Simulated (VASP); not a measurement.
A convergence study with VASP on SnTe (rock salt): one setting is varied, all else stays as given below, so the limit is that of these other settings.

```yaml
crystal:
  lattice:
    - [0.00000, 3.16000, 3.16000]
    - [3.16000, 0.00000, 3.16000]
    - [3.16000, 3.16000, 0.00000]
  atoms:
    - { symbol: Sn, position: [0.00000, 0.00000, 0.00000] }
    - { symbol: Te, position: [0.50000, 0.50000, 0.50000] }
```

Level of theory: PBEsol GGA, VASP's PBE PAW potentials (set 64) (plane waves; VASP). The tightest run used: 550 eV cut-off, 12×12×12 Monkhorst-Pack mesh, Gaussian smearing of 0.050 eV, potentials Sn_d Te.

```tsv
setting	E (eV/atom)	pressure (GPa)	irreducible k-points
1×1×1 mesh	-0.7473	33.66	1
2×2×2 mesh	-4.4884	-2.21	2
3×3×3 mesh	-4.2169	-0.76	4
4×4×4 mesh	-4.1685	-0.45	10
```

Problem. These are the cheaper rows. Estimate the results at 12×12×12 mesh, and how far the last row shown lies from them.

Solution. 
| quantity | tightest run | last row shown is off by |
|---|---|---|
| E (eV/atom) | -4.1687 | 0.0002 |
| pressure (GPa) | -0.66 | 0.21 |

The compound is SnTe in the rock salt structure, which distorts at low temperature. The cell was not relaxed at this level.
